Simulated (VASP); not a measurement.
VASP runs on MnSb (NiAs type) share one base input (PBE GGA, plane waves, VASP's PBE PAW potentials (set 64)) and change the settings named in each case.

**INCAR**
```
SYSTEM = MnSb
PREC = Accurate; ENCUT = 400; LREAL = .FALSE.
LASPH = .TRUE.
EDIFF = 1E-6; NELM = 100; ALGO = Normal
LMAXMIX = 4
ISMEAR = 1; SIGMA = 0.1
GGA = PE
MAGMOM = 3.6 3.6 0.0 0.0
ISPIN = 2
ISIF = 2
LWAVE = .FALSE.; LCHARG = .FALSE.; LORBIT = 10
```

### POSCAR
```
MnSb
1
    2.0604710000    -3.6100190000     0.0000000000
    2.0604710000     3.6100190000     0.0000000000
    0.0000000000     0.0000000000     5.9004630000
Mn Sb
2 2
Direct
  0.0000000000   0.0000000000   0.5000000000
  0.0000000000   0.0000000000   0.0000000000
  0.3333330000   0.6666670000   0.2500000000
  0.6769530000   0.3436190000   0.7500000000
```

File KPOINTS:
```
Automatic mesh
0
Gamma
8 8 5
0 0 0
```

POTCAR, in this order: Mn_pv Sb (PBE.64 set). Program: vasp_std.

```
change                             E(σ→0) (eV/atom)  pressure (GPa)  largest force (eV/Å)  moment (μB)  −TS (eV)
---------------------------------  ----------------  --------------  --------------------  -----------  --------
base run                                    -6.5641           -3.80                 0.229         6.95   -0.0009
ISPIN = 1, the spin start removed           -6.0106          -17.24                 0.148            -   -0.0074
MAGMOM = 0.72 0.72 0.0 0.0                  -6.5641           -3.78                 0.229         6.95   -0.0009
MAGMOM = 5.6 5.6 0.0 0.0                    -6.5641           -3.80                 0.229         6.95   -0.0009
MAGMOM = 3.6 -3.6 0.0 0.0                   -6.5084           -4.91                 0.172         0.00    0.0011
NUPDOWN = 2                                 -6.1406          -15.01                 0.123         2.00    0.0003
NUPDOWN = 5                                     [?]             [?]                   [?]         5.00    0.0006
NUPDOWN = 7                                 -6.5640           -3.61                 0.229         7.00   -0.0007
```

Question: Some entries are withheld; supply them.

Answer: 
- NUPDOWN = 5, E(σ→0) (eV/atom): -6.4490
- NUPDOWN = 5, pressure (GPa): -10.41
- NUPDOWN = 5, largest force (eV/Å): 0.191

Unless said otherwise, spin-orbit coupling is left out, though it shifts the bands of the heavy elements here.

Left out are runs that ran out of time, are held back, or changed the cell or the kind of run, fixed moments of cells without a moment, rows past the twelfth, gaps on odd meshes, pressures of charged cells and columns that move by less than the noise.

The compound is MnSb in the NiAs type structure. The cell was not relaxed at this level, it is distorted from the ideal structure. The NUPDOWN runs start from parallel Mn moments; antiparallel starts at those total moments were not tried and may lie lower.
